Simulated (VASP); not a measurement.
# CaMg3 (Pm-3m) in VASP: notebook

CaMg3 is run at these levels: PBEsol; tasks: single point.

All numbers are computed with VASP 6.6.1; they aren't measurements. Logs are shortened: lines on timing, memory, paths and dates and some standing lists are left out, and cuts for length are marked.

### Step 1. The cell of the first run

The structure is cubic, space group Pm-3m (No. 221). The conventional cell has a = 4.058 Å, b = 4.058 Å, c = 4.058 Å, α = 90.00°, β = 90.00°, γ = 90.00°. Ca (site symmetry m-3m) has 6 Mg at 2.03 Å within 2.7 Å. Within 2.7 Å of Mg (site symmetry 4/mmm) lie 2 Ca at 2.03 Å.

### Step 2. Single point, PBEsol

File INCAR:

```
SYSTEM = CaMg3
  PREC = Accurate
  ENCUT = 600
  EDIFF = 1E-6
  ISMEAR = 0
  SIGMA = 0.05
  LREAL = .FALSE.
  LASPH = .TRUE.
  NELM = 120
  ALGO = Normal
  ISIF = 2
  LWAVE = .FALSE.
  LCHARG = .FALSE.
  GGA = PS
  NBANDS = 16
  GGA_COMPAT = .FALSE.
```

File KPOINTS:

```
Automatic mesh
0
G
  5 5 5
  0 0 0
```

File POSCAR:

```
CaMg3
1.0
    4.0576767825      0.0000000000      0.0000000000
    0.0000000000      4.0576767825      0.0000000000
    0.0000000000      0.0000000000      4.0576767825
Ca Mg
1 3
Direct
    0.0000000000      0.0000000000      0.0000000000
    0.5000000000      0.0000000000      0.0000000000
    0.0000000000      0.0000000000      0.5000000000
    0.0000000000      0.5000000000      0.0000000000
```

Potentials or basis: VASP PAW PBE potentials, release 64 (Ca_sv, Mg).

Run with:

```bash
> cat potpaw_PBE.64/Ca_sv/POTCAR potpaw_PBE.64/Mg/POTCAR > POTCAR
> mpirun -np 1 vasp_std > vasp.out
```

OUTCAR:

```text
SYSTEM = CaMg3
   PREC = Accurate
   ENCUT = 600
   EDIFF = 1E-6
   ISMEAR = 0
   LREAL = .FALSE.
   LASPH = .TRUE.
   NELM = 120
   ISIF = 2
   GGA = PS

 ion  position               nearest neighbor table
   1  0.000  0.000  0.000-   2 2.03   3 2.03   4 2.03   3 2.03   4 2.03   2 2.03
   2  0.500  0.000  0.000-   1 2.03   1 2.03   4 2.87   3 2.87   4 2.87   3 2.87   3 2.87   4 2.87
                             3 2.87   4 2.87
   3  0.000  0.000  0.500-   1 2.03   1 2.03   4 2.87   2 2.87   2 2.87   4 2.87   4 2.87   4 2.87
                             2 2.87   2 2.87
   4  0.000  0.500  0.000-   1 2.03   1 2.03   3 2.87   3 2.87   2 2.87   2 2.87   3 2.87   3 2.87
                             2 2.87   2 2.87

  LATTYP: Found a simple cubic cell.
 ALAT       =     4.0576767825

  Lattice vectors:

 A1 = (   4.0576767825,   0.0000000000,   0.0000000000)
 A2 = (   0.0000000000,   4.0576767825,   0.0000000000)
 A3 = (   0.0000000000,   0.0000000000,   4.0576767825)

Analysis of symmetry for initial positions (statically):
=====================================================================
 Subroutine PRICEL returns:
 Original cell was already a primitive cell.

 Routine SETGRP: Setting up the symmetry group for a
 simple cubic supercell.

 Subroutine GETGRP returns: Found 48 space group operations
 (whereof 48 operations were pure point group operations)
 out of a pool of 48 trial point group operations.

The static configuration has the point symmetry O_h .

Analysis of symmetry for dynamics (positions and initial velocities):
=====================================================================
 Subroutine PRICEL returns:
 Original cell was already a primitive cell.

 Routine SETGRP: Setting up the symmetry group for a
 simple cubic supercell.

 Subroutine GETGRP returns: Found 48 space group operations
 (whereof 48 operations were pure point group operations)
 out of a pool of 48 trial point group operations.

The dynamic configuration has the point symmetry O_h .

 Subroutine INISYM returns: Found 48 space group operations
 (whereof 48 operations are pure point group operations),
 and found     1 'primitive' translations

----------------------------------------------------------------------------------------

                                     Primitive cell

  volume of cell :      66.8086

  direct lattice vectors                    reciprocal lattice vectors
     4.057676782  0.000000000  0.000000000     0.246446441  0.000000000  0.000000000
     0.000000000  4.057676782  0.000000000     0.000000000  0.246446441  0.000000000
     0.000000000  0.000000000  4.057676782     0.000000000  0.000000000  0.246446441

  length of vectors
     4.057676782  4.057676782  4.057676782     0.246446441  0.246446441  0.246446441

  position of ions in fractional coordinates (direct lattice)
     0.000000000  0.000000000  0.000000000
     0.500000000  0.000000000  0.000000000
     0.000000000  0.000000000  0.500000000
     0.000000000  0.500000000  0.000000000

  ion indices of the primitive-cell ions
   primitive index   ion index
                 1           1
                 2           2
                 3           3
                 4           4

----------------------------------------------------------------------------------------

 KPOINTS: Automatic mesh

Automatic generation of k-mesh.
 Grid dimensions read from file:
 generate k-points for:    5    5    5

 Generating k-lattice:

  Cartesian coordinates                     Fractional coordinates (reciprocal lattice)
     0.049289288  0.000000000  0.000000000     0.200000000  0.000000000  0.000000000
     0.000000000  0.049289288  0.000000000     0.000000000  0.200000000  0.000000000
     0.000000000  0.000000000  0.049289288     0.000000000  0.000000000  0.200000000

  Length of vectors
     0.049289288  0.049289288  0.049289288

  Shift w.r.t. Gamma in fractional coordinates (k-lattice)
     0.000000000  0.000000000  0.000000000

 Subroutine IBZKPT returns following result:
 ===========================================

 Found     10 irreducible k-points:

 Following reciprocal coordinates:
            Coordinates               Weight
  0.000000  0.000000  0.000000      1.000000
  0.200000  0.000000  0.000000      6.000000
  0.400000  0.000000  0.000000      6.000000
  0.200000  0.200000  0.000000     12.000000
  0.400000  0.200000  0.000000     24.000000
  0.400000  0.400000  0.000000     12.000000
  0.200000  0.200000  0.200000      8.000000
  0.400000  0.200000  0.200000     24.000000
  0.400000  0.400000  0.200000     24.000000
  0.400000  0.400000  0.400000      8.000000
   k-points           NKPTS =     10   k-points in BZ     NKDIM =     10   number of bands    NBANDS=     16
   number of dos      NEDOS =    301   number of ions     NIONS =      4
   total plane-waves  NPLWV =  32768
   dimension x,y,z NGX =    32 NGY =   32 NGZ =   32
   dimension x,y,z NGXF=    64 NGYF=   64 NGZF=   64
   ions per type =               1   3
   NGX,Y,Z   is equivalent  to a cutoff of  13.11, 13.11, 13.11 a.u.
   NGXF,Y,Z  is equivalent  to a cutoff of  26.22, 26.22, 26.22 a.u.
 SYSTEM =  CaMg3
   PREC   = accura    normal or accurate (medium, high low for compatibility)
   ISTART =      0    job   : 0-new  1-cont  2-samecut
   ICHARG =      2    charge: 1-file 2-atom 10-const
   ISPIN  =      1    spin polarized calculation?
   LNONCOLLINEAR =      F non collinear calculations
   LSORBIT =      F    spin-orbit coupling
   LASPH  =      T    aspherical Exc in radial PAW
   ENCUT  =  600.0 eV  44.10 Ry    6.64 a.u.   8.10  8.10  8.10*2*pi/ulx,y,z
   NELM   =    120;   NELMIN=  2; NELMDL= -5     # of ELM steps
   EDIFF  = 0.1E-05   stopping-criterion for ELM
   LREAL  =      F    real-space projection
   EDIFFG = 0.1E-04   stopping-criterion for IOM
   NSW    =      0    number of steps for IOM
   IBRION =     -1    ionic relax: 0-MD 1-quasi-New 2-CG
   NFREE  =      0    steps in history (QN), initial steepest desc. (CG)
   ISIF   =      2    stress and relaxation
   ISYM   =      2    0-nonsym 1-usesym 2-fastsym
   POTIM  = 0.5000    time-step for ionic-motion
   TEBEG  =    0.0;   TEEND  =   0.0 temperature during run
   PSTRESS=    0.0 pullay stress
   NELECT =      16.0000    total number of electrons
   NUPDOWN=      -1.0000    fix difference up-down
   EMIN   =  10.00;   EMAX   =-10.00  energy-range for DOS
   EFERMI =   0.00;   METHOD = LEGACY
   ISMEAR =     0;   SIGMA  =   0.05  broadening in eV -4-tet -1-fermi 0-gaus
   EFERMI_NEDOS =   21; number of points for ismear=-14 and -15
   IALGO  =     38    algorithm
   IMIX   =      4    mixing-type and parameters
     AMIX     =   0.40;   BMIX     =  1.00
     AMIX_MAG =   1.60;   BMIX_MAG =  1.00
  volume/ion in A,a.u.               =      16.70       112.71
  Fermi-wavevector in a.u.,A,eV,Ry     =   1.016648  1.921187 14.062623  1.033574
  Thomas-Fermi vector in A             =   2.150004
   LORBIT       =      0    0 simple, 1 ext, 2 COOP (PROOUT), +10 PAW based schemes
   GGA     = PS    functional components
   LHFCALC =     F    Hartree Fock is set to
   AEXX    =    0.0000 exact exchange contribution
   IVDW    =     0    specifies the selected vdW correction
   LEPSILON=     F    determine dielectric tensor
   LRPA    =     F    only Hartree local field effects (RPA)
 non-spin polarized calculation
 Gauss-broadening in eV      SIGMA  =   0.05
  energy-cutoff  :      600.00
  volume of cell :       66.81
 maximum number of plane-waves:      2257
   NGX = 17   NGY = 17   NGZ = 17

 number of electron      15.9999998 magnetization

 Free energy of the ion-electron system (eV)
  ---------------------------------------------------
  ext. energy  EPLUGINS =         0.00000000
  ---------------------------------------------------
  free energy    TOTEN  =        11.37627048 eV

  energy without entropy =       11.37929269  energy(sigma->0) =       11.37778159

 E-fermi :   4.2543     XC(G=0):  -9.7865

 val. band max:        4.2453978595   @ k =   0.4000   0.4000   0.0000
 cond. band min:       4.3507443242   @ k =   0.4000   0.0000   0.0000
 fundamental gap:      0.1053464647
 Fermi energy:         4.2543001194

 k-point     1 :       0.0000    0.0000    0.0000
  band No.  band energies     occupation
      1     -37.0548      2.00000
      2     -18.5366      2.00000
      3     -18.5366      2.00000
      4     -18.5366      2.00000
      5      -1.9583      2.00000
      6       3.6732      2.00000
[... 8 lines left out ...]
     15      10.0108      0.00000
     16      11.2962      0.00000

 k-point     2 :       0.2000    0.0000    0.0000
  band No.  band energies     occupation
      1     -37.0409      2.00000
      2     -18.6216      2.00000
      3     -18.5383      2.00000
      4     -18.5383      2.00000
      5      -1.5503      2.00000
      6       3.0984      2.00000
[... 8 lines left out ...]
     15      10.6333      0.00000
     16      12.7977      0.00000

 k-point     3 :       0.4000    0.0000    0.0000
  band No.  band energies     occupation
      1     -37.0183      2.00000
      2     -18.7569      2.00000
      3     -18.5410      2.00000
      4     -18.5410      2.00000
      5      -0.4249      2.00000
      6       1.3853      2.00000
[... 8 lines left out ...]
     15      11.3377      0.00000
     16      12.9041      0.00000

 k-point     4 :       0.2000    0.2000    0.0000
  band No.  band energies     occupation
      1     -37.0270      2.00000
      2     -18.6235      2.00000
      3     -18.6224      2.00000
      4     -18.5400      2.00000
      5      -1.1518      2.00000
      6       3.1675      2.00000
[... 8 lines left out ...]
     15      11.1251      0.00000
     16      12.2767      0.00000
[... 58 lines left out ...]
 k-point     8 :       0.4000    0.2000    0.2000
  band No.  band energies     occupation
      1     -36.9905      2.00000
      2     -18.7589      2.00000
      3     -18.6271      2.00000
      4     -18.6262      2.00000
      5       0.2904      2.00000
      6       1.7902      2.00000
[... 8 lines left out ...]
     15       9.7086      0.00000
     16      12.0840      0.00000

 k-point     9 :       0.4000    0.4000    0.2000
  band No.  band energies     occupation
      1     -36.9679      2.00000
      2     -18.7606      2.00000
      3     -18.7603      2.00000
      4     -18.6291      2.00000
      5       1.1062      2.00000
      6       2.1463      2.00000
[... 8 lines left out ...]
     15      10.1113      0.00000
     16      11.0788      0.00000

 k-point    10 :       0.4000    0.4000    0.4000
  band No.  band energies     occupation
      1     -36.9454      2.00000
      2     -18.7625      2.00000
      3     -18.7620      2.00000
      4     -18.7620      2.00000
      5       1.6224      2.00000
      6       2.1557      2.00000
[... 8 lines left out ...]
     15      10.3541      0.00000
     16      10.3541      0.00000

------------------------ aborting loop because EDIFF is reached ----------------------------------------

  FORCE on cell =-STRESS in cart. coord.  units (eV):
  Direction    XX          YY          ZZ          XY          YZ          ZX
  --------------------------------------------------------------------------------------
  -------------------------------------------------------------------------------------
  Total       25.4176961     25.4176961     25.4176961      0.0000000      0.0000000      0.0000000
  in kB      609.5571288    609.5571288    609.5571288      0.0000000      0.0000000      0.0000000
  external PRESSURE =     609.5571288 kB  Pullay stress =       0.0000000 kB

 VOLUME and BASIS-vectors are now :
 -----------------------------------------------------------------------------
  energy-cutoff  :      600.00
  volume of cell :       66.81
      direct lattice vectors                 reciprocal lattice vectors
     4.057676782  0.000000000  0.000000000     0.246446441  0.000000000  0.000000000
     0.000000000  4.057676782  0.000000000     0.000000000  0.246446441  0.000000000
     0.000000000  0.000000000  4.057676782     0.000000000  0.000000000  0.246446441

 POSITION                                       TOTAL-FORCE (eV/Angst)
 -----------------------------------------------------------------------------------
      0.00000      0.00000      0.00000         0.000000      0.000000      0.000000
      2.02884      0.00000      0.00000         0.000000      0.000000      0.000000
      0.00000      0.00000      2.02884         0.000000      0.000000      0.000000
      0.00000      2.02884      0.00000         0.000000      0.000000      0.000000
 -----------------------------------------------------------------------------------
    total drift:                                0.000000     -0.000000     -0.000000

  FREE ENERGIE OF THE ION-ELECTRON SYSTEM (eV)
  ---------------------------------------------------
  free  energy   TOTEN  =        11.3762704838 eV

  energy  without entropy=       11.3792926947  energy(sigma->0) =       11.37778159
```

Run time: 14 s. Hardware: 1 thread of Intel Xeon 8481C, shared host; peak memory 0.18 GiB.

Results:

```
Free energy            : 11.3763 eV
Pressure               : 61.0 GPa
Band gap on the k mesh : zero (bands 8 and 9 overlap by 0.68 eV)
```

Levels at points of the mesh, in eV from the Fermi level:
```
           k point  band 5  band 6  band 7  band 8  band 9  band 10  band 11  band 12
(0.00, 0.00, 0.00)   -6.21   -0.58   -0.58    0.60    0.60     0.60     2.19     2.19
```

Caveat: atoms lie so close that the PAW spheres overlap strongly, which falsifies energies and pressures; the cell stands under pressure; the PAW data sets were made with another functional, which shifts forces and pressure a little.

### Step 3. Single point, PBEsol

This run uses another cell than the first one, of 68.71 Å³/atom.

File INCAR:

```
SYSTEM = CaMg3
PREC = Accurate
ENCUT = 600
EDIFF = 1E-6
ISMEAR = 0
SIGMA = 0.05
LREAL = .FALSE.
LASPH = .TRUE.
NELM = 120
ALGO = Normal
ISIF = 2
LWAVE = .FALSE.
LCHARG = .TRUE.
GGA = PS
LELF = .TRUE.
LVHAR = .TRUE.
NBANDS = 16
GGA_COMPAT = .FALSE.
```

File KPOINTS:

```
regular mesh
0
G
  5 5 5
  0 0 0
```

File POSCAR:

```
CaMg3
1.0
    6.5016541649      0.0000000000      0.0000000000
    0.0000000000      6.5016541649      0.0000000000
    0.0000000000      0.0000000000      6.5016541649
Ca Mg
1 3
Direct
    0.0000000000      0.0000000000      0.0000000000
    0.5000000000      0.0000000000      0.0000000000
    0.0000000000      0.0000000000      0.5000000000
    0.0000000000      0.5000000000      0.0000000000
```

Potentials or basis: VASP PAW PBE potentials, release 64 (Ca_sv, Mg).

Run with:

```bash
> cat potpaw_PBE.64/Ca_sv/POTCAR potpaw_PBE.64/Mg/POTCAR > POTCAR
> mpirun -np 1 vasp_std > vasp.out
```

Wall time 86 s (1 thread of Intel Xeon 8481C, shared host); peak memory 0.41 GiB.

The run converged. Its results:

```yaml
Free_energy: -2.9693 eV
Pressure: 0.0 GPa
Band_gap_on_the_k_mesh: zero (bands 8 and 9 overlap by 0.34 eV)
```

Levels at points of the mesh, in eV from the Fermi level:
```
           k point  band 5  band 6  band 7  band 8  band 9  band 10  band 11  band 12
(0.00, 0.00, 0.00)   -3.82   -1.35   -1.35    0.05    0.05     0.05     1.71     1.71
```

Caveat: the PAW data sets were made with another functional, which shifts forces and pressure a little.

The gap in the log of VASP goes by the Fermi energy; the results here count the filled bands.